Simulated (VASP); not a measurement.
Computed with PBE GGA, VASP's PBE PAW potentials (set 64) (plane waves; VASP).

VASP ran on this input.

### INCAR
```
SIGMA  =  0.01   # width (eV)
EDIFF  =  1E-8   # SCF stop (eV)
PREC  =  Accurate
GGA  =  PE
NELM  =  100   # most electronic steps
LEPSILON  =  .TRUE.
LREAL  =  .FALSE.   # projection in real space or not
LCHARG  =  .FALSE.
SYSTEM  =  ZrS2
LWAVE  =  .FALSE.
ALGO  =  Normal   # blocked Davidson
IBRION  =  8
ENCUT  =  400   # plane-wave cut-off (eV)
LMAXMIX  =  4   # l cut-off of mixed one-centre charges
ISMEAR  =  0   # Gaussian
NSW  =  1   # most ionic steps
LASPH  =  .TRUE.   # aspherical one-centre terms
```

### POSCAR
```
ZrS2
6.3408380
  0.2906806129  -0.5034735939   0.0000000000
  0.2906806129   0.5034735939   0.0000000000
  0.0000000000   0.0000000000   1.0000000373
Zr S
1 2
direct
  0.0000000000   1.0000000000   0.0000000000
  0.3333330000   0.6666670000   0.2283806159
  0.6666670000   0.3333330000   0.7716193841
```

**KPOINTS**
```
kpoints
0
gamma
 10 10 5
0 0 0
```

POTCAR, in this order: Zr_sv S (PBE.64 set). Program: vasp_std.

Output

**OSZICAR**
```
...
RMM:   6    -0.677462278234E+00    0.94822E-05   -0.15467E-04 10790   0.617E-02    0.393E-03
RMM:   7    -0.677433837989E+00    0.28440E-04   -0.48001E-05 11608   0.321E-02    0.258E-03
RMM:   8    -0.677445201541E+00   -0.11364E-04   -0.23438E-05 11695   0.185E-02    0.145E-03
RMM:   9    -0.677458572279E+00   -0.13371E-04   -0.16799E-05 11547   0.126E-02    0.203E-04
RMM:  10    -0.677459782746E+00   -0.12105E-05   -0.12993E-05 12055   0.905E-03    0.212E-04
RMM:  11    -0.677460593438E+00   -0.81069E-06   -0.94105E-06 12276   0.706E-03    0.298E-04
RMM:  12    -0.677459734761E+00    0.85868E-06   -0.78247E-06 12028   0.574E-03    0.371E-04
RMM:  13    -0.677457546893E+00    0.21879E-05   -0.62753E-06 11425   0.495E-03    0.603E-04
RMM:  14    -0.677454859014E+00    0.26879E-05   -0.50079E-06 11470   0.437E-03    0.820E-04
RMM:  15    -0.677459545691E+00   -0.46867E-05   -0.42981E-06  9806   0.392E-03    0.599E-04
RMM:  16    -0.677452499789E+00    0.70459E-05   -0.42403E-06  9763   0.362E-03    0.102E-03
RMM:  17    -0.677454048263E+00   -0.15485E-05   -0.34109E-06 11026   0.295E-03    0.991E-04
RMM:  18    -0.677454172379E+00   -0.12412E-06   -0.30195E-06 12273   0.256E-03    0.102E-03
RMM:  19    -0.677452570309E+00    0.16021E-05   -0.19927E-06 10470   0.235E-03    0.114E-03
 Linear response progress:
  Degree of freedom:   2/  4
       N       E                     dE             d eps       ncg     rms          rms(c)
RMM:   1    -0.811614991663E+00   -0.81161E+00    0.30140E+00  2105   0.165E+01
RMM:   2    -0.763458372669E+00    0.48157E-01   -0.17673E-01  2941   0.279E+00    0.238E-01
RMM:   3    -0.765956058077E+00   -0.24977E-02   -0.48569E-02  3571   0.948E-01    0.109E-01
RMM:   4    -0.769362365510E+00   -0.34063E-02   -0.13292E-02  4162   0.360E-01    0.889E-02
RMM:   5    -0.769757909089E+00   -0.39554E-03   -0.32714E-04  4272   0.911E-02    0.587E-02
RMM:   6    -0.769978425453E+00   -0.22052E-03   -0.11617E-04  3701   0.709E-02    0.741E-03
RMM:   7    -0.769937770285E+00    0.40655E-04   -0.29335E-05  4461   0.244E-02    0.287E-03
RMM:   8    -0.769911631028E+00    0.26139E-04   -0.93768E-06  4645   0.141E-02    0.181E-03
RMM:   9    -0.769922204511E+00   -0.10573E-04   -0.50661E-06  4524   0.763E-03    0.968E-04
RMM:  10    -0.769922927249E+00   -0.72274E-06   -0.18830E-05  4730   0.483E-03    0.334E-04
RMM:  11    -0.769923709506E+00   -0.78226E-06   -0.59920E-06  4914   0.338E-03    0.115E-04
RMM:  12    -0.769921573354E+00    0.21362E-05   -0.70244E-06  4714   0.249E-03    0.955E-05
RMM:  13    -0.769920390711E+00    0.11826E-05   -0.15564E-05  4911   0.199E-03    0.557E-05
RMM:  14    -0.769920341211E+00    0.49500E-07   -0.40223E-06  4946   0.164E-03    0.112E-04
RMM:  15    -0.769921999007E+00   -0.16578E-05   -0.66841E-06  4469   0.144E-03    0.274E-04
RMM:  16    -0.769920651125E+00    0.13479E-05   -0.67213E-06  4350   0.127E-03    0.183E-04
RMM:  17    -0.769919844620E+00    0.80650E-06   -0.26897E-06  4634   0.109E-03    0.160E-04
RMM:  18    -0.769918413667E+00    0.14310E-05   -0.37524E-06  4106   0.998E-04    0.904E-05
RMM:  19    -0.769916771861E+00    0.16418E-05   -0.33418E-06  4236   0.917E-04    0.482E-06
RMM:  20    -0.769916595351E+00    0.17651E-06   -0.26944E-06  4750   0.756E-04    0.671E-06
RMM:  21    -0.769916493675E+00    0.10168E-06   -0.24798E-06  4817   0.665E-04    0.207E-05
RMM:  22    -0.769916581340E+00   -0.87665E-07   -0.18632E-06  4494   0.592E-04    0.453E-05
RMM:  23    -0.769916590953E+00   -0.96130E-08   -0.19558E-06  4772   0.529E-04    0.622E-05
RMM:  24    -0.769916609231E+00   -0.18278E-07   -0.15579E-06  4411   0.477E-04    0.786E-05
RMM:  25    -0.769916632942E+00   -0.23712E-07   -0.15574E-06  4290   0.432E-04    0.941E-05
RMM:  26    -0.769916636909E+00   -0.39668E-08   -0.13514E-06  3787   0.390E-04    0.107E-04
RMM:  27    -0.769916638335E+00   -0.14254E-08   -0.12400E-06  3621   0.354E-04    0.118E-04
RMM:  28    -0.769916636343E+00    0.19920E-08   -0.10656E-06  3538   0.320E-04    0.129E-04
RMM:  29    -0.769916669419E+00   -0.33076E-07   -0.90032E-07  3972   0.291E-04    0.141E-04
RMM:  30    -0.769916670274E+00   -0.85524E-09   -0.84684E-07  3369   0.264E-04    0.149E-04
RMM:  31    -0.769916671426E+00   -0.11518E-08   -0.76228E-07  3016   0.241E-04    0.157E-04
RMM:  32    -0.769916671088E+00    0.33809E-09   -0.69846E-07  3022   0.220E-04    0.163E-04
 Linear response progress:
  Degree of freedom:   3/  4
       N       E                     dE             d eps       ncg     rms          rms(c)
RMM:   1    -0.117384515218E+00   -0.11738E+00   -0.12257E-01 20452   0.197E+00
RMM:   2    -0.104377377768E+00    0.13007E-01   -0.14747E-02 16165   0.614E-01    0.132E-01
RMM:   3    -0.104995120295E+00   -0.61774E-03   -0.14886E-03 16926   0.198E-01    0.695E-02
RMM:   4    -0.105689811026E+00   -0.69469E-03   -0.42912E-04 16804   0.116E-01    0.190E-02
RMM:   5    -0.105692898225E+00   -0.30872E-05   -0.83042E-05 19638   0.485E-02    0.136E-02
RMM:   6    -0.105713005782E+00   -0.20108E-04   -0.14260E-04 19670   0.209E-02    0.436E-03
RMM:   7    -0.105741829430E+00   -0.28824E-04   -0.28778E-05 19704   0.954E-03    0.256E-03
RMM:   8    -0.105756564705E+00   -0.14735E-04   -0.13095E-06 19722   0.492E-03    0.680E-04
RMM:   9    -0.105750368373E+00    0.61963E-05   -0.57272E-07 20252   0.233E-03    0.576E-04
RMM:  10    -0.105752918889E+00   -0.25505E-05   -0.10516E-05 20319   0.122E-03    0.139E-04
RMM:  11    -0.105753416924E+00   -0.49803E-06    0.56633E-07 21459   0.615E-04    0.564E-05
RMM:  12    -0.105753396980E+00    0.19943E-07   -0.18444E-06 21916   0.288E-04    0.247E-05
RMM:  13    -0.105753499752E+00   -0.10277E-06   -0.38938E-07 22319   0.159E-04    0.840E-06
RMM:  14    -0.105753556994E+00   -0.57243E-07   -0.55428E-07 22279   0.982E-05    0.314E-06
RMM:  15    -0.105753582121E+00   -0.25126E-07   -0.65462E-08 22452   0.689E-05    0.364E-06
RMM:  16    -0.105753589098E+00   -0.69776E-08   -0.19573E-07 22101   0.551E-05    0.172E-06
RMM:  17    -0.105753587940E+00    0.11579E-08   -0.52132E-08 21597   0.475E-05    0.116E-06
 Linear response progress:
  Degree of freedom:   4/  4
       N       E                     dE             d eps       ncg     rms          rms(c)
RMM:   1    -0.137882379897E+00   -0.13788E+00   -0.10992E-01  4608   0.194E+00
RMM:   2    -0.124790200268E+00    0.13092E-01   -0.12936E-02  3609   0.584E-01    0.221E-01
RMM:   3    -0.125090621992E+00   -0.30042E-03   -0.11457E-03  3681   0.185E-01    0.126E-01
RMM:   4    -0.125395872680E+00   -0.30525E-03   -0.28161E-04  3973   0.776E-02    0.498E-02
RMM:   5    -0.125501614000E+00   -0.10574E-03   -0.77636E-05  4282   0.375E-02    0.135E-02
RMM:   6    -0.125486767225E+00    0.14847E-04   -0.13498E-05  4358   0.160E-02    0.617E-03
RMM:   7    -0.125481947051E+00    0.48202E-05   -0.61149E-06  4336   0.774E-03    0.168E-03
RMM:   8    -0.125484407554E+00   -0.24605E-05   -0.17316E-05  4584   0.351E-03    0.534E-04
RMM:   9    -0.125485444385E+00   -0.10368E-05   -0.59228E-06  4575   0.154E-03    0.390E-04
RMM:  10    -0.125485940470E+00   -0.49608E-06   -0.46330E-07  4381   0.873E-04    0.134E-04
RMM:  11    -0.125485686987E+00    0.25348E-06   -0.17805E-06  4846   0.423E-04    0.566E-05
RMM:  12    -0.125485727139E+00   -0.40152E-07   -0.22352E-06  4572   0.226E-04    0.337E-05
RMM:  13    -0.125485662754E+00    0.64385E-07   -0.47539E-07  4658   0.119E-04    0.205E-05
RMM:  14    -0.125485716557E+00   -0.53803E-07   -0.64022E-07  4585   0.672E-05    0.760E-06
RMM:  15    -0.125485724082E+00   -0.75252E-08   -0.22305E-07  4833   0.402E-05    0.827E-06
RMM:  16    -0.125485723318E+00    0.76426E-09   -0.18401E-07  4321   0.249E-05    0.950E-06
RMM:  17    -0.125485723363E+00   -0.45112E-10   -0.76113E-08  4435   0.202E-05    0.128E-05
 Linear response finished
```

File OUTCAR:
```
------------------------ aborting loop because EDIFF is reached ----------------------------------------

 HEAD OF MICROSCOPIC STATIC DIELECTRIC TENSOR (INDEPENDENT PARTICLE, excluding Hartree and local field effects)
 ------------------------------------------------------
          11.092817     0.000000    -0.000000
           0.000000    11.092817     0.000000
           0.000000     0.000000     7.042101
 ------------------------------------------------------

 MACROSCOPIC STATIC DIELECTRIC TENSOR (including local field effects in DFT)
 ------------------------------------------------------
          10.463582     0.000000     0.000000
           0.000000    10.463582     0.000000
           0.000000    -0.000000     4.143834
 ------------------------------------------------------

 PIEZOELECTRIC TENSOR (including local field effects)  for field in x, y, z        (e  Angst)
          XX          YY          ZZ          XY          YZ          ZX
  --------------------------------------------------------------------------------
  x     0.00000     0.00000     0.00000     0.00000     0.00000     0.00000
  y     0.00000     0.00000     0.00000     0.00000     0.00000     0.00000
  z     0.00000     0.00000     0.00000     0.00000     0.00000     0.00000

 PIEZOELECTRIC TENSOR (including local field effects)  for field in x, y, z        (C/m^2)
          XX          YY          ZZ          XY          YZ          ZX
  --------------------------------------------------------------------------------
  x     0.00000     0.00000     0.00000     0.00000     0.00000     0.00000
  y     0.00000     0.00000     0.00000     0.00000     0.00000     0.00000
  z     0.00000     0.00000     0.00000     0.00000     0.00000     0.00000

 BORN EFFECTIVE CHARGES (including local field effects) (in |e|, cummulative output)
 ---------------------------------------------------------------------------------
 ion    1
    1     7.04435     0.00000     0.00000
    2     0.00000     7.04435     0.00000
    3     0.00000    -0.00000     1.56988
 ion    2
    1    -3.52218     0.00000     0.00000
    2     0.00000    -3.52218     0.00000
    3     0.00000     0.00000    -0.78494
 ion    3
    1    -3.52218     0.00000     0.00000
    2     0.00000    -3.52218     0.00000
    3     0.00000     0.00000    -0.78494

   1 f  =    9.505198 THz    59.722918 2PiTHz  317.059266 cm-1    39.310321 meV
             X         Y         Z           dx          dy          dz
      0.000000  0.000000  0.000000     0.000000   -0.000000   -0.642589
      1.843159  1.064150  1.448125     0.000000   -0.000000    0.541793
      1.843159 -1.064150  4.892714    -0.000000    0.000000    0.541793

   2 f  =    9.141207 THz    57.435897 2PiTHz  304.917843 cm-1    37.804977 meV
             X         Y         Z           dx          dy          dz
      0.000000  0.000000  0.000000     0.000000   -0.000000   -0.000000
      1.843159  1.064150  1.448125     0.000000   -0.000000    0.707107
      1.843159 -1.064150  4.892714    -0.000000    0.000000   -0.707107

   3 f  =    7.287624 THz    45.789491 2PiTHz  243.088965 cm-1    30.139177 meV
             X         Y         Z           dx          dy          dz
      0.000000  0.000000  0.000000     0.000000    0.000000   -0.000000
      1.843159  1.064150  1.448125     0.000000   -0.707107   -0.000000
      1.843159 -1.064150  4.892714    -0.000000    0.707107   -0.000000

   4 f  =    7.287624 THz    45.789491 2PiTHz  243.088963 cm-1    30.139177 meV
             X         Y         Z           dx          dy          dz
      0.000000  0.000000  0.000000     0.000000    0.000000   -0.000000
      1.843159  1.064150  1.448125    -0.707107   -0.000000    0.000000
      1.843159 -1.064150  4.892714     0.707107    0.000000   -0.000000

   5 f  =    4.431655 THz    27.844909 2PiTHz  147.824097 cm-1    18.327844 meV
             X         Y         Z           dx          dy          dz
      0.000000  0.000000  0.000000    -0.000000   -0.658715   -0.000000
      1.843159  1.064150  1.448125     0.000000    0.532022   -0.000000
      1.843159 -1.064150  4.892714     0.000000    0.532022   -0.000000

   6 f  =    4.431655 THz    27.844909 2PiTHz  147.824096 cm-1    18.327844 meV
             X         Y         Z           dx          dy          dz
      0.000000  0.000000  0.000000    -0.658715    0.000000   -0.000000
      1.843159  1.064150  1.448125     0.532022   -0.000000    0.000000
      1.843159 -1.064150  4.892714     0.532022   -0.000000   -0.000000

   7 f/i=    0.001103 THz     0.006930 2PiTHz    0.036793 cm-1     0.004562 meV
             X         Y         Z           dx          dy          dz
      0.000000  0.000000  0.000000    -0.000000   -0.000000    0.766211
      1.843159  1.064150  1.448125    -0.000000   -0.000000    0.454379
      1.843159 -1.064150  4.892714    -0.000000   -0.000000    0.454379

   8 f/i=    0.094643 THz     0.594659 2PiTHz    3.156946 cm-1     0.391411 meV
             X         Y         Z           dx          dy          dz
      0.000000  0.000000  0.000000    -0.752393   -0.000017   -0.000000
      1.843159  1.064150  1.448125    -0.465782   -0.000011   -0.000000
      1.843159 -1.064150  4.892714    -0.465782   -0.000011   -0.000000

   9 f/i=    0.094643 THz     0.594659 2PiTHz    3.156946 cm-1     0.391411 meV
             X         Y         Z           dx          dy          dz
      0.000000  0.000000  0.000000    -0.000017    0.752393    0.000000
      1.843159  1.064150  1.448125    -0.000011    0.465782    0.000000
      1.843159 -1.064150  4.892714    -0.000011    0.465782    0.000000

 MACROSCOPIC STATIC DIELECTRIC TENSOR IONIC CONTRIBUTION
 ------------------------------------------------------
          38.894161    -0.000000     0.000000
          -0.000000    38.894162     0.000000
           0.000000     0.000000     0.429250
 ------------------------------------------------------

 ELASTIC MODULI CONTR FROM IONIC RELAXATION (kBar)
 Direction    XX          YY          ZZ          XY          YZ          ZX
 --------------------------------------------------------------------------------
 XX        -411.2601   -284.5542   -570.9105     -0.0000   -206.4444     -0.0000
...
```
(Selected blocks of OUTCAR.)

The dielectric response may not be converged in the k-mesh; for small gaps it tends to come out too large. Tensors are in the Cartesian frame of the cell as typed. Without a dispersion term in the relaxation, distances and binding between the weakly bound layers, chains or molecules are unreliable, and so is what depends on them.

The compound is ZrS2 in the 1T layered structure. It was relaxed first, which changed the volume by +11 %.
